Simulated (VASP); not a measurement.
Method: PBE GGA with D3 dispersion (Becke-Johnson damping), VASP's PBE PAW potentials (set 64) (plane waves; VASP).

The input files of a VASP run:

**POSCAR**
```
PtS2 monolayer
1
    3.6061632096     0.0000000000     0.0000000000
   -1.8030816049     3.1230290298     0.0000000000
    0.0000000000     0.0000000000    18.3655376891
S Pt
2 1
Direct
  0.6666670000   0.3333330000   0.4324313536
  0.3333330000   0.6666670000   0.5675686464
  0.0000000000   0.0000000000   0.5000000000
```

### INCAR
```
ALGO=Normal
EDIFF=1E-6
EDIFFG=-0.02
ENCUT=400
GGA=PE
IBRION=2
ISIF=2
ISMEAR=0
IVDW=12
LASPH=.TRUE.
LCHARG=.FALSE.
LMAXMIX=6
LREAL=.FALSE.
LWAVE=.FALSE.
NELM=100
NSW=30
PREC=Accurate
SIGMA=0.05
SYSTEM=PtS2 monolayer
```

**KPOINTS**
```
Automatic mesh
0
Gamma
12 12 1
0 0 0
```

POTCAR, in this order: S Pt (PBE.64 set). Program: vasp_std.

The resulting files:

File OUTCAR:
```
 ion  position               nearest neighbor table
   1  0.667  0.333  0.432-   3 2.42   3 2.42   3 2.42
   2  0.333  0.667  0.568-   3 2.42   3 2.42   3 2.42
   3  0.000  0.000  0.500-   1 2.42   2 2.42   1 2.42   2 2.42   1 2.42   2 2.42
  LATTYP: Found a hexagonal cell.
 ALAT       =     3.6061632096
 C/A-ratio  =     5.0928193267
 Subroutine PRICEL returns:
 Original cell was already a primitive cell.
 Subroutine GETGRP returns: Found 12 space group operations
The static configuration has the point symmetry D_3d.
The dynamic configuration has the point symmetry D_3d.
 Subroutine INISYM returns: Found 12 space group operations
 Subroutine IBZKPT returns following result:
 Found     19 irreducible k-points:

 Following reciprocal coordinates:
            Coordinates               Weight
  0.000000  0.000000  0.000000      1.000000
  0.083333 -0.000000  0.000000      6.000000
  0.166667  0.000000  0.000000      6.000000
  0.250000  0.000000  0.000000      6.000000
  0.333333  0.000000  0.000000      6.000000
  0.416667  0.000000  0.000000      6.000000
  0.500000  0.000000  0.000000      3.000000
  0.083333  0.083333  0.000000      6.000000
  0.166667  0.083333  0.000000     12.000000
  0.250000  0.083333  0.000000     12.000000
  0.333333  0.083333  0.000000     12.000000
  0.416667  0.083333  0.000000     12.000000
  0.166667  0.166667  0.000000      6.000000
  0.250000  0.166667  0.000000     12.000000
  0.333333  0.166667  0.000000     12.000000
  0.416667  0.166667  0.000000      6.000000
  0.250000  0.250000  0.000000      6.000000
  0.333333  0.250000  0.000000     12.000000
  0.333333  0.333333  0.000000      2.000000
   k-points           NKPTS =     19   k-points in BZ     NKDIM =     19   number of bands    NBANDS=     15
   number of dos      NEDOS =    301   number of ions     NIONS =      3
   total plane-waves  NPLWV =  69120
   dimension x,y,z NGX =    24 NGY =   24 NGZ =  120
   dimension x,y,z NGXF=    48 NGYF=   48 NGZF=  240
   ions per type =               2   1
   PREC   = accura    normal or accurate (medium, high low for compatibility)
   ISTART =      0    job   : 0-new  1-cont  2-samecut
   ICHARG =      2    charge: 1-file 2-atom 10-const
   ISPIN  =      1    spin polarized calculation?
   LNONCOLLINEAR =      F non collinear calculations
   LSORBIT =      F    spin-orbit coupling
   INIWAV =      1    electr: 0-lowe 1-rand  2-diag
   ENCUT  =  400.0 eV  29.40 Ry    5.42 a.u.   5.88  5.88 29.95*2*pi/ulx,y,z
   NELM   =    100;   NELMIN=  2; NELMDL= -5     # of ELM steps
   EDIFF  = 0.1E-05   stopping-criterion for ELM
   LREAL  =      F    real-space projection
   NLSPLINE    = F    spline interpolate recip. space projectors
   LMAXMIX     =    6 max onsite mixed and CHGCAR
   VOSKOWN=      0    Vosko Wilk Nusair interpolation
   EDIFFG = -.2E-01   stopping-criterion for IOM
   NSW    =     30    number of steps for IOM
   NBLOCK =      1;   KBLOCK =     30    inner block; outer block
   IBRION =      2    ionic relax: 0-MD 1-quasi-New 2-CG
   NFREE  =      1    steps in history (QN), initial steepest desc. (CG)
   ISIF   =      2    stress and relaxation
   ISYM   =      2    0-nonsym 1-usesym 2-fastsym
   TEIN   =    0.0    initial temperature
   TEBEG  =    0.0;   TEEND  =   0.0 temperature during run
   SMASS  =  -3.00    Nose mass-parameter (am)
   PSTRESS=    0.0 pullay stress
   NELECT =      22.0000    total number of electrons
   EFERMI =   0.00;   METHOD = LEGACY
   ISMEAR =     0;   SIGMA  =   0.05  broadening in eV -4-tet -1-fermi 0-gaus
   IALGO  =     38    algorithm
   LDIAG  =      T    sub-space diagonalisation (order eigenvalues)
   IMIX   =      4    mixing-type and parameters
     AMIX     =   0.40;   BMIX     =  1.00
...
```

### OSZICAR
```
       N       E                     dE             d eps       ncg     rms          rms(c)
DAV:   1     0.154799221908E+03    0.15480E+03   -0.70040E+03   570   0.900E+02
DAV:   2    -0.161529876147E+01   -0.15641E+03   -0.15086E+03   860   0.185E+02
DAV:   3    -0.165133110601E+02   -0.14898E+02   -0.14616E+02   717   0.715E+01
DAV:   4    -0.168078055280E+02   -0.29449E+00   -0.29411E+00   770   0.114E+01
DAV:   5    -0.168132589399E+02   -0.54534E-02   -0.54528E-02   832   0.155E+00    0.165E+01
DAV:   6    -0.157206202925E+02    0.10926E+01   -0.82919E+00   682   0.292E+01    0.112E+01
DAV:   7    -0.154698556147E+02    0.25076E+00   -0.18622E+00   661   0.148E+01    0.469E+00
DAV:   8    -0.154443537328E+02    0.25502E-01   -0.12425E-01   766   0.294E+00    0.111E+00
DAV:   9    -0.154379150002E+02    0.64387E-02   -0.23914E-02   738   0.166E+00    0.276E-01
DAV:  10    -0.154382801191E+02   -0.36512E-03   -0.29910E-03   773   0.422E-01    0.129E-01
DAV:  11    -0.154383302171E+02   -0.50098E-04   -0.12318E-04   731   0.119E-01    0.560E-02
DAV:  12    -0.154383346461E+02   -0.44291E-05   -0.27173E-05   801   0.504E-02    0.111E-02
DAV:  13    -0.154383364779E+02   -0.18318E-05   -0.46356E-06   766   0.187E-02    0.505E-03
DAV:  14    -0.154383376809E+02   -0.12030E-05   -0.27753E-07   593   0.383E-03    0.142E-03
DAV:  15    -0.154383387296E+02   -0.10487E-05   -0.97750E-08   565   0.184E-03    0.656E-04
DAV:  16    -0.154383400995E+02   -0.13699E-05   -0.85625E-08   572   0.195E-03    0.527E-04
DAV:  17    -0.154383406649E+02   -0.56541E-06   -0.11410E-08   593   0.585E-04
   1 F= -.16236332E+02 E0= -.16236332E+02  d E =-.162363E+02
       N       E                     dE             d eps       ncg     rms          rms(c)
DAV:   1    -0.154457963963E+02   -0.74563E-02   -0.10196E+00   570   0.589E+00    0.858E-01
DAV:   2    -0.154496867867E+02   -0.38904E-02   -0.48907E-02   724   0.146E+00    0.285E-01
DAV:   3    -0.154496308777E+02    0.55909E-04   -0.95170E-04   738   0.276E-01    0.180E-01
DAV:   4    -0.154496337114E+02   -0.28337E-05   -0.27366E-04   724   0.150E-01    0.541E-02
DAV:   5    -0.154496261954E+02    0.75160E-05   -0.77075E-05   745   0.959E-02    0.190E-02
DAV:   6    -0.154496232566E+02    0.29388E-05   -0.90558E-06   787   0.215E-02    0.201E-02
DAV:   7    -0.154496232017E+02    0.54877E-07   -0.17733E-06   587   0.926E-03
   2 F= -.16250540E+02 E0= -.16250540E+02  d E =-.142087E-01
       N       E                     dE             d eps       ncg     rms          rms(c)
DAV:   1    -0.154487220028E+02    0.90125E-03   -0.53167E-01   570   0.425E+00    0.615E-01
DAV:   2    -0.154507693470E+02   -0.20473E-02   -0.25682E-02   759   0.105E+00    0.210E-01
DAV:   3    -0.154507349492E+02    0.34398E-04   -0.48067E-04   738   0.197E-01    0.132E-01
DAV:   4    -0.154507386100E+02   -0.36608E-05   -0.14176E-04   724   0.109E-01    0.409E-02
DAV:   5    -0.154507358745E+02    0.27354E-05   -0.40436E-05   752   0.701E-02    0.140E-02
DAV:   6    -0.154507348434E+02    0.10311E-05   -0.46329E-06   759   0.157E-02    0.143E-02
DAV:   7    -0.154507354911E+02   -0.64766E-06   -0.10124E-06   509   0.714E-03
   3 F= -.16253725E+02 E0= -.16253725E+02  d E =-.173934E-01
```

### OUTCAR
```
------------------------ aborting loop because EDIFF is reached ----------------------------------------
 Edisp (eV)   -0.80299
  FORCE on cell =-STRESS in cart. coord.  units (eV):
  Direction    XX          YY          ZZ          XY          YZ          ZX
  --------------------------------------------------------------------------------------
  Total      -1.48507    -1.48507    -0.05009     0.00000     0.00000    -0.00000
  in kB     -11.50355   -11.50355    -0.38799     0.00000     0.00000    -0.00000
  external pressure =       -7.80 kB  Pullay stress =        0.00 kB
  volume of cell :      206.84
      direct lattice vectors                 reciprocal lattice vectors
     3.606163210  0.000000000  0.000000000     0.277303034  0.160100977  0.000000000
    -1.803081605  3.123029030  0.000000000     0.000000000  0.320201955  0.000000000
     0.000000000  0.000000000 18.365537689     0.000000000  0.000000000  0.054449808
 POSITION                                       TOTAL-FORCE (eV/Angst)
 -----------------------------------------------------------------------------------
      1.80308      1.04101      7.97940        -0.000000     -0.000000      0.004902
     -0.00000      2.08202     10.38613         0.000000      0.000000     -0.004902
      0.00000      0.00000      9.18277        -0.000000      0.000000      0.000000
 -----------------------------------------------------------------------------------
    total drift:                                0.000000      0.000000      0.000000
  FREE ENERGIE OF THE ION-ELECTRON SYSTEM (eV)
  ---------------------------------------------------
  free  energy   TOTEN  =       -16.2537250279 eV

  energy  without entropy=      -16.2537250279  energy(sigma->0) =      -16.25372503

 reached required accuracy - stopping structural energy minimisation
```
(Selected blocks of OUTCAR.)

File CONTCAR:
```
PtS2 monolayer
   1.00000000000000
     3.6061632096000000    0.0000000000000000    0.0000000000000000
    -1.8030816049000000    3.1230290298000001    0.0000000000000000
     0.0000000000000000    0.0000000000000000   18.3655376891000017
  S               Pt
     2     1
Direct
     0.6666669999999968    0.3333330000000032    0.4344770490521184
     0.3333330000000032    0.6666669999999968    0.5655229509478816
     0.0000000000000000    0.0000000000000000    0.5000000000000000
```

The cell holds a wide vacuum, so values per volume refer to the whole cell.

The cell is a sheet with vacuum, built from a generated structure. The sheet is stretched by 2% along both in-plane directions and the cell is held fixed, so only the atoms relax and an in-plane stress remains.
